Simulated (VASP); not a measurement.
Method: PBE GGA with D3 dispersion (zero damping), VASP's PBE PAW potentials (set 64) (plane waves; VASP).

VASP input:

INCAR:
```
! general
SYSTEM   =  EuS
PREC     =  Accurate
ENCUT    =  520
LREAL    =  .FALSE.   ! projection in real space or not
LASPH    =  .TRUE.   ! aspherical one-centre terms

! electronic loop
EDIFF    =  1E-7
NELM     =  100   ! most electronic steps
ALGO     =  Normal   ! blocked Davidson
LMAXMIX  =  6   ! l cut-off of mixed one-centre charges

! smearing
ISMEAR   =  -5

! functional
GGA      =  PE   ! PBE
IVDW     =  11

! ions
ISIF     =  2   ! forces and stress, cell fixed

! output
LWAVE    =  .FALSE.
LCHARG   =  .TRUE.
LORBIT   =  11
NEDOS    =  601   ! DOS grid
```

### POSCAR
```
EuS
1.0
  0.0000000000   2.9114775474   2.9114775474
  2.9114775474   0.0000000000   2.9114775474
  2.9114775474   2.9114775474   0.0000000000
Eu S
1 1
Cartesian
  0.0000000000   0.0000000000   0.0000000000
  2.9114775474   2.9114775474   2.9114775474
```

KPOINTS:
```
Automatic mesh
0
Gamma
9 9 9
0 0 0
```

POTCAR, in this order: Eu_2 S (PBE.64 set). Program: vasp_std.

What VASP printed:

File OSZICAR:
```
       N       E                     dE             d eps       ncg     rms          rms(c)
DAV:   1     0.700289762784E+02    0.70029E+02   -0.59286E+03   802   0.113E+03
DAV:   2    -0.447577563578E+01   -0.74505E+02   -0.70647E+02  1128   0.287E+02
DAV:   3    -0.108027992856E+02   -0.63270E+01   -0.62511E+01  1251   0.687E+01
DAV:   4    -0.108985811234E+02   -0.95782E-01   -0.95634E-01  1276   0.741E+00
DAV:   5    -0.109002773571E+02   -0.16962E-02   -0.16955E-02  1169   0.802E-01    0.146E+01
DAV:   6    -0.106124375129E+02    0.28784E+00   -0.86117E-01  1244   0.567E+00    0.101E+01
DAV:   7    -0.106289217143E+02   -0.16484E-01   -0.18601E-01  1329   0.292E+00    0.304E+00
DAV:   8    -0.106301089635E+02   -0.11872E-02   -0.27062E-02  1225   0.113E+00    0.116E-01
DAV:   9    -0.106304489758E+02   -0.34001E-03   -0.81923E-04  1011   0.249E-01    0.116E-01
DAV:  10    -0.106307579260E+02   -0.30895E-03   -0.47195E-04  1000   0.165E-01    0.730E-02
DAV:  11    -0.106307478989E+02    0.10027E-04   -0.77728E-05  1257   0.613E-02    0.215E-02
DAV:  12    -0.106307488032E+02   -0.90430E-06   -0.32820E-06   995   0.153E-02    0.118E-02
DAV:  13    -0.106307487856E+02    0.17658E-07   -0.66507E-07  1340   0.804E-03
   1 F= -.11093167E+02 E0= -.11093167E+02  d E =0.000000E+00
```

**OUTCAR**
```
------------------------ aborting loop because EDIFF is reached ----------------------------------------
 Edisp (eV)   -0.46242
  FORCE on cell =-STRESS in cart. coord.  units (eV):
  Direction    XX          YY          ZZ          XY          YZ          ZX
  --------------------------------------------------------------------------------------
  Total       0.00020     0.00020     0.00020     0.00000     0.00000    -0.00000
  in kB       0.00660     0.00660     0.00660     0.00000     0.00000    -0.00000
  external pressure =        0.01 kB  Pullay stress =        0.00 kB
  volume of cell :       49.36
      direct lattice vectors                 reciprocal lattice vectors
     0.000000000  2.911477547  2.911477547    -0.171734108  0.171734108  0.171734108
     2.911477547  0.000000000  2.911477547     0.171734108 -0.171734108  0.171734108
     2.911477547  2.911477547  0.000000000     0.171734108  0.171734108 -0.171734108
  FREE ENERGIE OF THE ION-ELECTRON SYSTEM (eV)
  ---------------------------------------------------
  free  energy   TOTEN  =       -11.0931665491 eV

  energy  without entropy=      -11.0931665491  energy(sigma->0) =      -11.09316655

 total charge

# of ion       s       p       d       tot
------------------------------------------
    1        0.276   6.662   0.717   7.655
    2        1.318   2.477   0.000   3.795
--------------------------------------------------
tot          1.594   9.138   0.717  11.449
```
(Selected blocks of OUTCAR.)

The 4f electrons are frozen in the core of the lanthanide potential, so 4f levels, which can set the real gap, and their magnetism are missing.

The compound is EuS in the rock salt structure. It was relaxed first, which changed the volume by -7 %.
